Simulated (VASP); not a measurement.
VASP runs on ZrS₂ (space group P-3m1) share one base input (PBE GGA, plane waves, VASP's PBE PAW potentials (set 64)) and change the settings named in each case.

**POSCAR**
```
ZrS2
1.0
  3.7648380000   0.0000000000   0.0000000000
 -1.8824190000   3.2604460000   0.0000000000
  0.0000000000   0.0000000000   6.1612970000
Zr S
1 2
Direct
  0.0000000000   0.0000000000   0.0000000000
  0.6666670000   0.3333330000   0.7620900000
  0.3333330000   0.6666670000   0.2379100000
```

INCAR:
```
LWAVE = F
LASPH = T
SIGMA = 0.01
PREC = Accurate
LCHARG = F
ENCUT = 300
LMAXMIX = 4   # l cut-off of mixed one-centre charges
ALGO = Normal
SYSTEM = ZrS2
LREAL = F   # projection in real space or not
NELM = 100   # most electronic steps
ISIF = 2   # forces and stress, cell fixed
GGA = PE   # PBE
ISMEAR = 0   # Gaussian
EDIFF = 1E-6   # SCF stop (eV)
```

KPOINTS:
```
Automatic mesh
0
gamma
8 8 5
```

POTCAR, in this order: Zr_sv S (PBE.64 set). Program: vasp_std.

```
change                                                                                                                          E(σ→0) (eV/atom)  pressure (GPa)  largest force (eV/Å)
------------------------------------------------------------------------------------------------------------------------------  ----------------  --------------  --------------------
base run                                                                                                                                 -7.1222           -4.50                 0.553
GGA removed, POTCAR Zr_sv S (LDA.64 set)                                                                                                       …               …                     …
GGA_COMPAT = .FALSE., LNONCOLLINEAR = .TRUE., LSORBIT = .TRUE., MAGMOM = 0.0 0.0 0.0 0.0 0.0 0.0 0.0 0.0 0.0, program vasp_ncl           -7.1455           -4.51                 0.552
KPOINTS 2×2×1 Γ-centred mesh                                                                                                             -6.8817           -3.07                 0.894
LDAU = .TRUE., LDAUJ = 0 0, LDAUL = 2 -1, LDAUTYPE = 2, LDAUU = 7.0 0                                                                          …               …                     …
```

What belongs in the gaps?

- LDAU = .TRUE., LDAUJ = 0 0, LDAUL = 2 -1, LDAUTYPE = 2, LDAUU = 7.0 0, E(σ→0) (eV/atom): -5.9247
- LDAU = .TRUE., LDAUJ = 0 0, LDAUL = 2 -1, LDAUTYPE = 2, LDAUU = 7.0 0, pressure (GPa): 0.80
- LDAU = .TRUE., LDAUJ = 0 0, LDAUL = 2 -1, LDAUTYPE = 2, LDAUU = 7.0 0, largest force (eV/Å): 0.021
- GGA removed, POTCAR Zr_sv S (LDA.64 set), E(σ→0) (eV/atom): -7.7105
- GGA removed, POTCAR Zr_sv S (LDA.64 set), pressure (GPa): -8.94
- GGA removed, POTCAR Zr_sv S (LDA.64 set), largest force (eV/Å): 0.870

Energies of different potentials or functionals have different zeros.

The structure comes from a computed database's ZrS2 entry; how it stands against other phases isn't given here. The cell was not relaxed at this level, forces remain on its atoms, its lattice was scaled by up to 2.5 %.
